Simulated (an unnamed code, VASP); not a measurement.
# CsSnH3: VASP beside the unnamed code, part 2 of 2

Wanted: the spread between two codes on one cell, functional and k mesh. The cell is generated by rule, not measured, and may not be a known phase. The cell is taken from a series of runs on this material, whose earlier steps may have relaxed, scaled, displaced or heated it; both programs get it as it stands.

VASP 6.6.1 and the unnamed code.

So far: The starting structure; VASP: relaxation of cell and atoms, PBEsol, pair 1; the unnamed code: relaxation of cell and atoms, PBEsol, pair 1; Differences.

**5. VASP: relaxation of cell and atoms, PBEsol, pair 2**

Level of this step: PBEsol; plane waves and PAW (Cs_sv, Sn_d, H); invented cell (VASP).

The relaxed volume is the usual yardstick between codes: in a stiff, nearly cubic crystal its relative difference is about their pressure difference at one cell divided by the bulk modulus. This pair takes another cell of the material, with 10 atoms against 5 for the pair before.

The input, INCAR:

```
SYSTEM = CsSnH3
PREC = Accurate
ENCUT = 500
EDIFF = 1E-07
NELM = 120
ISMEAR = 1
SIGMA = 0.2
LREAL = .FALSE.
ALGO = Normal
GGA = PS
NBANDS = 36
LORBIT = 11
LWAVE = .FALSE.
LCHARG = .FALSE.
ISIF = 3
IBRION = 2
NSW = 80
EDIFFG = -0.005
LASPH = .TRUE.
GGA_COMPAT = .FALSE.
NELMIN = 4
KPAR = 2
```

The input, POSCAR:

```
CsSnH3
1.0
    5.9983810000      0.0000000000      0.0000000000
    0.0000000000      5.9983810000      0.0000000000
    0.0000000000      0.0000000000      5.0601500000
Cs Sn H
2 2 6
Direct
    0.5000000834      0.5000000000      0.0000000000
    0.0000000834      0.0000000000      0.0000000000
    0.0000000834      0.5000000000      0.5454834343
    0.5000000834      0.0000000000      0.4545165657
    0.2500000834      0.2500000000      0.5000000000
    0.7500000834      0.7500000000      0.5000000000
    0.2500000834      0.7500000000      0.5000000000
    0.7500000834      0.2500000000      0.5000000000
    0.0000000834      0.5000000000      0.1861442843
    0.5000000834      0.0000000000      0.8138557157
```

The input, KPOINTS:

```
Automatic mesh
0
Gamma
6 6 8
0 0 0
```

The projector-augmented-wave data sets are Cs_sv, Sn_d and H (PBE family, release 64).

Command:

```console
mpirun -np 2 vasp_std
```

Numbers of over 12 decimals in the logs are rounded to 6 here.

The log of the run:

```text
[banner, memory and clock lines left out]
running    2 mpi-ranks, on    1 nodes
[...]
[... a notice as in an earlier step ...]

 LDA part: xc-table for (Slater+PW92), standard interpolation
 POSCAR, INCAR and KPOINTS ok, starting setup
[...]
entering main loop
       N       E                     dE             d eps       ncg     rms          rms(c)
DAV:   1     0.475519389364E+03    0.47552E+03   -0.22984E+04  3616   0.156E+03
DAV:   2     0.449053543948E+02   -0.43061E+03   -0.41050E+03  3696   0.413E+02
DAV:   3    -0.278028947511E+02   -0.72708E+02   -0.71578E+02  4124   0.154E+02
DAV:   4    -0.320623169378E+02   -0.42594E+01   -0.42456E+01  4384   0.401E+01
[...]
DAV:  13    -0.305119909661E+02   -0.23245E-05   -0.17794E-05  4124   0.161E-02    0.232E-03
DAV:  14    -0.305119910898E+02   -0.12372E-06   -0.13098E-06  4412   0.693E-03    0.136E-03
DAV:  15    -0.305119911046E+02   -0.14812E-07   -0.19827E-07  3424   0.285E-03
   1 F= -.30511991E+02 E0= -.30512745E+02  d E =-.305120E+02
[... from here on, the cycles between the ionic steps are left out ...]
   2 F= -.30512002E+02 E0= -.30512754E+02  d E =-.105514E-04
   3 F= -.30512002E+02 E0= -.30512754E+02  d E =-.105664E-04
   4 F= -.30512005E+02 E0= -.30512758E+02  d E =-.294211E-05
 trial-energy change:   -0.000003  1 .order   -0.000003   -0.000004   -0.000002
 step:   2.5758(harm=  2.5758)  dis= 0.00067  next Energy=   -30.512007 (dE=-0.484E-05)
 reached required accuracy - stopping structural energy minimisation
```

OUTCAR, selected parts (step 5):

```text
  Total        0.0029159      0.0029159      0.0007089      0.0000000      0.0000000      0.0000000
  in kB        0.0256697      0.0256697      0.0062412      0.0000000      0.0000000      0.0000000
  external PRESSURE =       0.0191935 kB  Pullay stress =       0.0000000 kB

 POSITION                                       TOTAL-FORCE (eV/Angst)
 -----------------------------------------------------------------------------------
      2.99905      2.99905     -0.00000        -0.000000      0.000000     -0.000000
      0.00000      0.00000      0.00000        -0.000000      0.000000     -0.000000
      0.00000      2.99905      2.75950         0.000000      0.000000      0.003852
      2.99905      0.00000      2.29915        -0.000000      0.000000     -0.003852
      1.49952      1.49952      2.52932         0.000000      0.000000     -0.000000
      4.49857      4.49857      2.52932         0.000000     -0.000000     -0.000000
      1.49952      4.49857      2.52932         0.000000     -0.000000     -0.000000
      4.49857      1.49952      2.52932         0.000000     -0.000000     -0.000000
      0.00000      2.99905      0.94227         0.000000      0.000000      0.001151
      2.99905      0.00000      4.11638         0.000000      0.000000     -0.001151
 -----------------------------------------------------------------------------------
    total drift:                               -0.000624      0.000000     -0.000000

  FREE ENERGIE OF THE ION-ELECTRON SYSTEM (eV)
  ---------------------------------------------------
  free  energy   TOTEN  =       -30.5120046132 eV

  energy  without entropy=      -30.5142635547  energy(sigma->0) =      -30.51275759

[... 1 part as in an earlier step ...]

[... 3 further parts left out ...]
[key lines of the parts left out:]
E-fermi :   4.0598
```

The run keeps the 16 symmetry operations of its start, so it cannot find a distortion of lower symmetry.

**6. The unnamed code: relaxation of cell and atoms, PBEsol, pair 2**

The same cell, functional, mesh and smearing now go to the unnamed code, which takes its cutoff from its data sets.

The cell is taken from a series of runs on this material, whose earlier steps may have relaxed, scaled, displaced or heated it; both programs get it as it stands.

The input, input.yaml:

```yaml
crystal:
  lattice:
    - [5.9983813442, 0.0, 0.0]
    - [0.0, 5.9983813442, 0.0]
    - [0.0, 0.0, 5.060149734]
  atoms:
    - { symbol: Cs, position: [0.5, 0.5, 0.0] }
    - { symbol: Cs, position: [0.0, 0.0, 0.0] }
    - { symbol: Sn, position: [0.0, 0.5, 0.5454835092] }
    - { symbol: Sn, position: [0.5, 0.0, 0.4545164908] }
    - { symbol: H, position: [0.25, 0.25, 0.5] }
    - { symbol: H, position: [0.75, 0.75, 0.5] }
    - { symbol: H, position: [0.25, 0.75, 0.5] }
    - { symbol: H, position: [0.75, 0.25, 0.5] }
    - { symbol: H, position: [0.0, 0.5, 0.1861442671] }
    - { symbol: H, position: [0.5, 0.0, 0.8138557329] }
kpoints:
  mp_grid: { grid: [6, 6, 8] }
hamiltonian:
  xc: pbesol
scf:
  occupations: { method: methfessel_paxton, width: 0.2 }
output:
  forces: true
  stress: true
  eigenvalues: true
relax:
  adjacent_minimum: "off"
  f_tol: 0.001
  max_steps: 60
  cell: { stress_tol: 0.01 }
```

Command:

```console
dft run input.yaml --threads 8 --pin off --max-ram 14336MiB --backend cpu --events-out ev --progress --plain --runs-dir out
```

The log of the run:

```text
[...]
Crystal: 10 atoms, lattice volume = 182.067 Å³
Basis set: ecut = 420 eV, 3541 PW (Γ), exchange–correlation on 90×90×72 points (8 copies of the dense FFT grid, shifted against one another)
Bands: 36, of which v1, the nominal top of the filled ones, is band 26 counted from 1 (25 counted from 0)
Symmetry: 16 space group operations
[...]
k-points: 50 of 288
[...]
- { symbol: Cs, position: [0.0, 0.0, 0.0] }
    - { symbol: Sn, position: [0.0, 0.5, 0.5454835092] }
    - { symbol: Sn, position: [0.5, 0.0, 0.454516] }
    - { symbol: H, position: [0.25, 0.25, 0.5] }
    - { symbol: H, position: [0.750000, 0.750000, 0.5] }
    - { symbol: H, position: [0.25, 0.750000, 0.5] }
    - { symbol: H, position: [0.750000, 0.25, 0.5] }
    - { symbol: H, position: [0.0, 0.5, 0.1861442671] }
    - { symbol: H, position: [0.5, 0.0, 0.8138557329] }
[key lines of the parts left out:]
SCF converged after 7 iterations
Free energy (F): -23165.400682 eV
Fermi energy:    7.197622 eV
P = ⅓ Tr σ = 0.0010 GPa (0.010 kbar)
```

Run time: 5.8 s. Hardware: 8 threads of Arm Neoverse V2, shared host; peak memory 0.84 GiB.

**7. Side by side**

Compared:

| quantity | unnamed code | VASP | difference |
| --- | --- | --- | --- |
| volume (Å³) | 182.07 | 182.00 | +0.04 % |
| edge a after relaxation, in the typed setting (Å) | 5.998 | 5.998 | +0.01 % |
| edge c after relaxation, in the typed setting (Å) | 5.060 | 5.059 | +0.03 % |

**8. The unnamed code: relaxation of cell and atoms, PBEsol, pair 3**

The relaxed volume is the usual yardstick between codes: in a stiff, nearly cubic crystal its relative difference is about their pressure difference at one cell divided by the bulk modulus. This pair takes another cell of the material, with 5 atoms against 10 for the pair before.

The cell is taken from a series of runs on this material, whose earlier steps may have relaxed, scaled, displaced or heated it; both programs get it as it stands.

input.yaml, the sections that differ from step 6:

```yaml
crystal:
  lattice:
    - [4.2440396896, 0.0, 0.0]
    - [0.0, 3.3964253164, 3.3724490937]
    - [0.0, -3.3964253164, 3.3724490937]
  atoms:
    - { symbol: Cs, position: [0.0, 0.0207598113, 0.0207598113] }
    - { symbol: Sn, position: [0.5, 0.4990010593, 0.4990010593] }
    - { symbol: H, position: [0.5, 0.4979746363, 0.8800465695] }
    - { symbol: H, position: [0.5, 0.8800465695, 0.4979746363] }
    - { symbol: H, position: [0.0, 0.5356668356, 0.5356668356] }
kpoints:
  mp_grid: { grid: [6, 6, 6] }
scf:
  occupations: { method: fixed }
# hamiltonian, output, relax: as in step 6
```

The log of the run:

```text
[...]
Crystal: 5 atoms, lattice volume = 97.225 Å³
Basis set: ecut = 420 eV, 1891 PW (Γ), exchange–correlation on 60×64×64 points (8 copies of the dense FFT grid, shifted against one another)
Bands: 18, of which v1, the nominal top of the filled ones, is band 13 counted from 1 (12 counted from 0)
Symmetry: 4 space group operations
[...]
k-points: 52 of 216 (time reversal used)
[...]
cell:  # Å, volume = 97.5749 Å³
    - [4.234881, 0, 0]
    - [0, 3.404807, 3.383564]
    - [0, -3.404807, 3.383564]
  atoms:
    - { symbol: Cs, position: [0, 0.019441, 0.019441] }
    - { symbol: Sn, position: [0.5, 0.498806, 0.498806] }
    - { symbol: H, position: [0.5, 0.496914, 0.878597] }
    - { symbol: H, position: [0.5, 0.878597, 0.496914] }
    - { symbol: H, position: [0, 0.539691, 0.539691] }
[key lines of the parts left out:]
SCF converged after 6 iterations
Free energy (F): -11582.784885 eV
Fermi energy:    5.960811 eV
P = ⅓ Tr σ = 0.0001 GPa (0.001 kbar)
```

It took 7.8 s on 8 threads of Arm Neoverse V2, shared host; peak memory 0.49 GiB.

**9. VASP: relaxation of cell and atoms, PBEsol, pair 3**

The same cell, functional and mesh now go to VASP, with its own data sets.

Changes to INCAR since step 5:

```diff
@@ -5,4 +5,4 @@
 NELM = 120
-ISMEAR = 1
-SIGMA = 0.2
+ISMEAR = 0
+SIGMA = 0.01
 LREAL = .FALSE.
@@ -10,3 +10,3 @@
 GGA = PS
-NBANDS = 36
+NBANDS = 19
 LORBIT = 11
@@ -21,2 +21,3 @@
 NELMIN = 4
+EFERMI = MIDGAP
 KPAR = 2
```

The input, POSCAR:

```
CsSnH3
1.0
    4.2440400000      0.0000000000      0.0000000000
    0.0000000000      3.3964250000      3.3724490000
    0.0000000000     -3.3964250000      3.3724490000
Cs Sn H
1 1 3
Direct
    0.0000000000      0.0207598395      0.0207598395
    0.5000000000      0.4990010227      0.4990010227
    0.5000000000      0.4979745519      0.8800465835
    0.5000000000      0.8800465835      0.4979745519
    0.0000000000      0.5356668107      0.5356668107
```

The input, KPOINTS:

```
Automatic mesh
0
Gamma
6 6 6
0 0 0
```

Command:

```console
mpirun -np 2 vasp_std
```

The log of the run:

```text
[banner, memory and clock lines left out]
running    2 mpi-ranks, on    1 nodes
[...]
[... a notice as in an earlier step ...]

 LDA part: xc-table for (Slater+PW92), standard interpolation
 POSCAR, INCAR and KPOINTS ok, starting setup
[...]
entering main loop
       N       E                     dE             d eps       ncg     rms          rms(c)
DAV:   1     0.183666823743E+03    0.18367E+03   -0.12223E+04  1979   0.144E+03
DAV:   2     0.614916049856E+01   -0.17752E+03   -0.17085E+03  2100   0.334E+02
DAV:   3    -0.154534705671E+02   -0.21603E+02   -0.21349E+02  2239   0.111E+02
DAV:   4    -0.162069241288E+02   -0.75345E+00   -0.75252E+00  2492   0.228E+01
[...]
DAV:  13    -0.153429973807E+02    0.23403E-06   -0.65020E-06  2222   0.173E-02    0.128E-03
DAV:  14    -0.153429976406E+02   -0.25991E-06   -0.11167E-06  2566   0.693E-03    0.123E-03
DAV:  15    -0.153429975846E+02    0.56077E-07   -0.10178E-07  1776   0.228E-03
   1 F= -.15342998E+02 E0= -.15342998E+02  d E =-.153430E+02
[... from here on, the cycles between the ionic steps are left out ...]
   2 F= -.15343057E+02 E0= -.15343057E+02  d E =-.593649E-04
   3 F= -.15343202E+02 E0= -.15343202E+02  d E =-.204048E-03
   4 F= -.15343339E+02 E0= -.15343339E+02  d E =-.341911E-03
   5 F= -.15343435E+02 E0= -.15343435E+02  d E =-.958438E-04
   6 F= -.15343492E+02 E0= -.15343492E+02  d E =-.152065E-03
   7 F= -.15343498E+02 E0= -.15343498E+02  d E =-.158669E-03
   8 F= -.15343505E+02 E0= -.15343505E+02  d E =-.688418E-05
   9 F= -.15343511E+02 E0= -.15343511E+02  d E =-.124101E-04
  10 F= -.15343530E+02 E0= -.15343530E+02  d E =-.196401E-04
 trial-energy change:   -0.000020  1 .order   -0.000020   -0.000030   -0.000010
 step:   4.3225(harm=  4.3225)  dis= 0.00318  next Energy=   -15.343533 (dE=-0.221E-04)
 reached required accuracy - stopping structural energy minimisation
```

OUTCAR, selected parts (step 9):

```text
  Total        0.0092066     -0.0039264      0.0068165      0.0000000      0.0000000      0.0000000
  in kB        0.1514738     -0.0646007      0.1121510      0.0000000      0.0000000      0.0000000
  external PRESSURE =       0.0663414 kB  Pullay stress =       0.0000000 kB

 POSITION                                       TOTAL-FORCE (eV/Angst)
 -----------------------------------------------------------------------------------
      0.00000      0.00000      0.13199         0.000000      0.000000     -0.002586
      2.11666      0.00000      3.37177         0.000000      0.000000     -0.001101
      2.11666     -1.29732      4.65102         0.000000     -0.002159      0.001123
      2.11666      1.29732      4.65102         0.000000      0.002159      0.001123
      0.00000      0.00000      3.64818         0.000000      0.000000      0.001442
 -----------------------------------------------------------------------------------
    total drift:                                0.000000      0.000001      0.001396

  FREE ENERGIE OF THE ION-ELECTRON SYSTEM (eV)
  ---------------------------------------------------
  free  energy   TOTEN  =       -15.3435302148 eV

  energy  without entropy=      -15.3435302148  energy(sigma->0) =      -15.34353021

[... 1 part as in an earlier step ...]

[... 3 further parts left out ...]
[key lines of the parts left out:]
E-fermi :   3.3627
```

**10. Side by side**

What differs besides the data sets and the points named for the pairs above, as far as they apply: fixed occupations in the unnamed code, narrow Gaussian smearing in VASP. Total energies have different zeros and are not compared.

Compared:

| quantity | unnamed code | VASP | difference |
| --- | --- | --- | --- |
| volume (Å³) | 97.57 | 97.38 | +0.20 % |
| edge a after relaxation, in the typed setting (Å) | 4.235 | 4.233 | +0.04 % |
| edge b after relaxation, in the typed setting (Å) | 4.800 | 4.796 | +0.08 % |

**11. What came out**

| Item | Value |
| --- | --- |
| difference in edge c after relaxation, in the typed setting (relaxation of cell and atoms, PBEsol, pair 1) | 0.056 % |
| difference in volume (relaxation of cell and atoms, PBEsol, pair 2) | 0.039 % |
| difference in volume (relaxation of cell and atoms, PBEsol, pair 3) | 0.20 % |

What this shows: The difference in volume is 0.20 % (relaxation of cell and atoms, PBEsol, pair 3), within the 1.2 % picked in this series as the mark of a large difference, as far as the stopping tolerances let one tell. 5 further pairs of this series are not shown here. Such differences can come from data sets, numerical settings and the points named under the comparisons, not from the functional's error against experiment.

[Lines on the potential files, build, host, timing and source positions are cut from VASP's logs without a mark.]

[Logs are printed without paths, hosts, clocks, repeated set-up lines and the standing remarks that a program may print on its own settings, such as how far it seeks lower states.]

[Hosts, paths, dates, database ids (printed as entryN), source tags and the programs' standing remarks are cut or masked in the printed files.]

[VASP runs that did not converge can be left out without a line of their own.]
